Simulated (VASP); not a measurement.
Calculation: RPBE GGA, VASP's PBE PAW potentials (set 64) (plane waves; VASP).

The input files of a VASP run:

### INCAR
```
PREC=Accurate
IBRION=2
NELM=100   ! most electronic steps
SYSTEM=BN
ISIF=3   ! ions, shape and volume
ALGO=Normal
LCHARG=.False.
SIGMA=0.05
ENCUT=520   ! plane-wave cut-off (eV)
EDIFFG=-0.02   ! ionic stop
GGA=RP
EDIFF=1E-6   ! SCF stop (eV)
ISMEAR=0   ! Gaussian
LASPH=.True.   ! aspherical one-centre terms
NSW=60
LWAVE=.False.
LREAL=.False.
```

### KPOINTS
```
K-points
0
gamma
  9 9 3
```

### POSCAR
```
BN
1.0
  1.2616230643  -2.1851956447   0.0000000000
  1.2616230643   2.1851956447   0.0000000000
  0.0000000000   0.0000000000   8.1900066121
B N
2 2
direct
  0.3333330000   0.6666670000   0.2500000000
  0.6666670000   0.3333330000   0.7500000000
  0.6666670000   0.3333330000   0.2500000000
  0.3333330000   0.6666670000   0.7500000000
```

POTCAR, in this order: B N (PBE.64 set). Program: vasp_std.

Output of the run:

OSZICAR:
```
       N       E                     dE             d eps       ncg     rms          rms(c)
DAV:   1     0.809966066579E+02    0.80997E+02   -0.79839E+03   576   0.119E+03
DAV:   2    -0.307782869164E+02   -0.11177E+03   -0.10196E+03   840   0.266E+02
DAV:   3    -0.372089590609E+02   -0.64307E+01   -0.63827E+01   740   0.682E+01
DAV:   4    -0.372973106068E+02   -0.88352E-01   -0.88297E-01   724   0.868E+00
DAV:   5    -0.372988652244E+02   -0.15546E-02   -0.15544E-02   728   0.112E+00    0.112E+01
DAV:   6    -0.341735783791E+02    0.31253E+01   -0.78761E+00   688   0.229E+01    0.508E+00
DAV:   7    -0.339025839562E+02    0.27099E+00   -0.50635E-01   728   0.610E+00    0.317E+00
DAV:   8    -0.338208898389E+02    0.81694E-01   -0.34360E-01   732   0.440E+00    0.471E-01
DAV:   9    -0.338195472759E+02    0.13426E-02   -0.14682E-02   688   0.107E+00    0.186E-01
DAV:  10    -0.338223741093E+02   -0.28268E-02   -0.30985E-03   620   0.532E-01    0.502E-02
DAV:  11    -0.338226294697E+02   -0.25536E-03   -0.42214E-04   728   0.228E-01    0.308E-02
DAV:  12    -0.338226340178E+02   -0.45481E-05   -0.58176E-05   656   0.762E-02    0.668E-03
DAV:  13    -0.338226349331E+02   -0.91533E-06   -0.43661E-06   720   0.180E-02
   1 F= -.33822635E+02 E0= -.33822635E+02  d E =-.338226E+02
       N       E                     dE             d eps       ncg     rms          rms(c)
DAV:   1    -0.338242764828E+02   -0.16425E-02   -0.30741E-02   660   0.166E+00    0.211E-01
DAV:   2    -0.338231202306E+02    0.11563E-02   -0.24304E-03   676   0.442E-01    0.655E-02
DAV:   3    -0.338230149492E+02    0.10528E-03   -0.37710E-04   716   0.156E-01    0.230E-02
DAV:   4    -0.338229935931E+02    0.21356E-04   -0.36942E-05   728   0.553E-02    0.103E-02
DAV:   5    -0.338229886927E+02    0.49004E-05   -0.12437E-05   716   0.276E-02    0.558E-03
DAV:   6    -0.338229880867E+02    0.60601E-06   -0.11616E-06   516   0.125E-02
   2 F= -.33822988E+02 E0= -.33822988E+02  d E =-.353154E-03
       N       E                     dE             d eps       ncg     rms          rms(c)
DAV:   1    -0.338229919282E+02   -0.32355E-05   -0.67168E-05   672   0.773E-02    0.987E-03
DAV:   2    -0.338229892882E+02    0.26400E-05   -0.54499E-06   664   0.209E-02    0.297E-03
DAV:   3    -0.338229890386E+02    0.24955E-06   -0.71354E-07   376   0.718E-03
   3 F= -.33822989E+02 E0= -.33822989E+02  d E =-.354106E-03
       N       E                     dE             d eps       ncg     rms          rms(c)
DAV:   1    -0.338234811821E+02   -0.49189E-03   -0.83064E-03   588   0.797E-01    0.759E-02
DAV:   2    -0.338232804185E+02    0.20076E-03   -0.27775E-04   624   0.154E-01    0.325E-02
DAV:   3    -0.338232305732E+02    0.49845E-04   -0.10656E-04   700   0.794E-02    0.123E-02
DAV:   4    -0.338232242393E+02    0.63339E-05   -0.14945E-05   748   0.342E-02    0.470E-03
DAV:   5    -0.338232231828E+02    0.10565E-05   -0.39961E-06   700   0.164E-02    0.275E-03
DAV:   6    -0.338232230347E+02    0.14809E-06   -0.35166E-07   432   0.724E-03
   4 F= -.33823223E+02 E0= -.33823223E+02  d E =-.233996E-03
       N       E                     dE             d eps       ncg     rms          rms(c)
DAV:   1    -0.338262007174E+02   -0.29775E-02   -0.74661E-02   588   0.239E+00    0.227E-01
DAV:   2    -0.338244087289E+02    0.17920E-02   -0.24805E-03   616   0.459E-01    0.972E-02
DAV:   3    -0.338239637946E+02    0.44493E-03   -0.95487E-04   688   0.238E-01    0.368E-02
DAV:   4    -0.338239073700E+02    0.56425E-04   -0.13375E-04   736   0.102E-01    0.141E-02
DAV:   5    -0.338238980274E+02    0.93426E-05   -0.36191E-05   696   0.494E-02    0.813E-03
DAV:   6    -0.338238972797E+02    0.74774E-06   -0.33931E-06   648   0.216E-02
   5 F= -.33823897E+02 E0= -.33823897E+02  d E =-.908241E-03
       N       E                     dE             d eps       ncg     rms          rms(c)
DAV:   1    -0.338342634866E+02   -0.10365E-01   -0.29536E-01   596   0.474E+00    0.451E-01
DAV:   2    -0.338271586077E+02    0.71049E-02   -0.97716E-03   624   0.913E-01    0.193E-01
DAV:   3    -0.338253855213E+02    0.17731E-02   -0.38085E-03   696   0.474E-01    0.732E-02
DAV:   4    -0.338251601757E+02    0.22535E-03   -0.53274E-04   736   0.204E-01    0.281E-02
DAV:   5    -0.338251219809E+02    0.38195E-04   -0.14571E-04   700   0.987E-02    0.162E-02
DAV:   6    -0.338251191535E+02    0.28273E-05   -0.13817E-05   656   0.433E-02    0.160E-03
DAV:   7    -0.338251192809E+02   -0.12735E-06   -0.50533E-07   480   0.734E-03
   6 F= -.33825119E+02 E0= -.33825119E+02  d E =-.213024E-02
       N       E                     dE             d eps       ncg     rms          rms(c)
DAV:   1    -0.338630793626E+02   -0.37960E-01   -0.11560E+00   604   0.935E+00    0.892E-01
DAV:   2    -0.338351473380E+02    0.27932E-01   -0.37890E-02   640   0.180E+00    0.383E-01
DAV:   3    -0.338281173287E+02    0.70300E-02   -0.15167E-02   700   0.946E-01    0.145E-01
DAV:   4    -0.338272195127E+02    0.89782E-03   -0.21240E-03   728   0.406E-01    0.562E-02
DAV:   5    -0.338270563164E+02    0.16320E-03   -0.59655E-04   696   0.198E-01    0.320E-02
DAV:   6    -0.338270421468E+02    0.14170E-04   -0.56742E-05   676   0.872E-02    0.315E-03
DAV:   7    -0.338270425719E+02   -0.42508E-06   -0.20371E-06   532   0.141E-02
   7 F= -.33827043E+02 E0= -.33827043E+02  d E =-.405353E-02
       N       E                     dE             d eps       ncg     rms          rms(c)
DAV:   1    -0.339684174350E+02   -0.14138E+00   -0.44317E+00   608   0.182E+01    0.174E+00
DAV:   2    -0.338606222524E+02    0.10780E+00   -0.14285E-01   644   0.351E+00    0.750E-01
DAV:   3    -0.338330244260E+02    0.27598E-01   -0.60175E-02   704   0.188E+00    0.286E-01
DAV:   4    -0.338295105969E+02    0.35138E-02   -0.83585E-03   724   0.801E-01    0.112E-01
DAV:   5    -0.338287682453E+02    0.74235E-03   -0.24803E-03   696   0.399E-01    0.626E-02
DAV:   6    -0.338286793386E+02    0.88907E-04   -0.24290E-04   676   0.177E-01    0.632E-03
DAV:   7    -0.338286799834E+02   -0.64481E-06   -0.86927E-06   700   0.264E-02
   8 F= -.33828680E+02 E0= -.33828680E+02  d E =-.569094E-02
```

File OUTCAR:
```
------------------------ aborting loop because EDIFF is reached ----------------------------------------
  FORCE on cell =-STRESS in cart. coord.  units (eV):
  Direction    XX          YY          ZZ          XY          YZ          ZX
  --------------------------------------------------------------------------------------
  Total        0.0163363      0.0163363      0.0120766     -0.0000000      0.0000000     -0.0000000
  in kB        0.5470631      0.5470633      0.4044167     -0.0000000      0.0000000     -0.0000000
  external PRESSURE =       0.4995143 kB  Pullay stress =       0.0000000 kB
  volume of cell :       47.84
      direct lattice vectors                 reciprocal lattice vectors
     1.262072198 -2.185973568 -0.000000000     0.396173849 -0.228731036 -0.000000000
     1.262072198  2.185973568 -0.000000000     0.396173849  0.228731036 -0.000000000
     0.000000000  0.000000000  8.670966809     0.000000000  0.000000000  0.115327393
  FREE ENERGIE OF THE ION-ELECTRON SYSTEM (eV)
  ---------------------------------------------------
  free  energy   TOTEN  =       -33.8286799834 eV

  energy  without entropy=      -33.8286799834  energy(sigma->0) =      -33.82867998

 reached required accuracy - stopping structural energy minimisation
```
(Selected blocks of OUTCAR.)

### CONTCAR
```
BN
   1.00000000000000
     1.2620721984146841   -2.1859735681934884   -0.0000000000000000
     1.2620721984146841    2.1859735681934884   -0.0000000000000000
     0.0000000000000000    0.0000000000000000    8.6709668088894105
  B               N
     2     2
Direct
     0.3333330000000032    0.6666669999999968    0.2500000000000000
     0.6666669999999968    0.3333330000000032    0.7500000000000000
     0.6666669999999968    0.3333330000000032    0.2500000000000000
     0.3333330000000032    0.6666669999999968    0.7500000000000000
```

File OUTCAR:
```
 val. band max:        0.4272230579   @ k =   0.3333   0.3333   0.3333

 cond. band min:       4.9930448415   @ k =   0.0000   0.0000   0.0000


 Fermi energy:         0.6627397032

 k-point     1 :       0.0000    0.0000    0.0000
  band No.  band energies     occupation
      1     -17.1806      2.00000
      2     -17.1540      2.00000
      3      -4.8889      2.00000
      4      -4.4331      2.00000
      5      -0.9163      2.00000
      6      -0.9162      2.00000
      7      -0.9142      2.00000
      8      -0.9141      2.00000
      9       4.9930      0.00000
     10       8.0877      0.00000
     11      10.0402      0.00000
     12      11.8685      0.00000

 k-point     2 :       0.1111   -0.0000    0.0000
  band No.  band energies     occupation
      1     -16.9474      2.00000
      2     -16.9217      2.00000
      3      -4.5732      2.00000
      4      -4.1276      2.00000
      5      -1.8750      2.00000
      6      -1.8707      2.00000
      7      -1.3464      2.00000
      8      -1.3440      2.00000
      9       5.4070      0.00000
     10       8.2856      0.00000
     11      10.4149      0.00000
     12      11.7088      0.00000

 k-point     3 :       0.2222    0.0000    0.0000
  band No.  band energies     occupation
      1     -16.2735      2.00000
      2     -16.2508      2.00000
      3      -4.0460      2.00000
      4      -4.0413      2.00000
      5      -3.6528      2.00000
      6      -3.2408      2.00000
      7      -2.2627      2.00000
      8      -2.2596      2.00000
      9       6.5184      0.00000
     10       8.5091      0.00000
     11      10.1510      0.00000
     12      10.5458      0.00000

 k-point     4 :       0.3333   -0.0000    0.0000
  band No.  band energies     occupation
      1     -15.2717      2.00000
      2     -15.2542      2.00000
      3      -6.4059      2.00000
      4      -6.4018      2.00000
      5      -3.1106      2.00000
      6      -3.1071      2.00000
...
```

Energy and stress use the plane-wave basis of the starting cell. Without a dispersion term in the relaxation, distances and binding between the weakly bound layers, chains or molecules are unreliable, and so is what depends on them. Here the layers were still drifting apart when the force threshold stopped the run: c had grown from 8.19 to 8.67 Å, with the energy still falling and the pressure still positive. The final c is thus a stopping point on a flat energy curve, not RPBE's equilibrium value.

The compound is BN in the hex structure. This run relaxes it. Symmetry was kept, so distortions that lower it aren't found. The start is the result of an earlier pass.
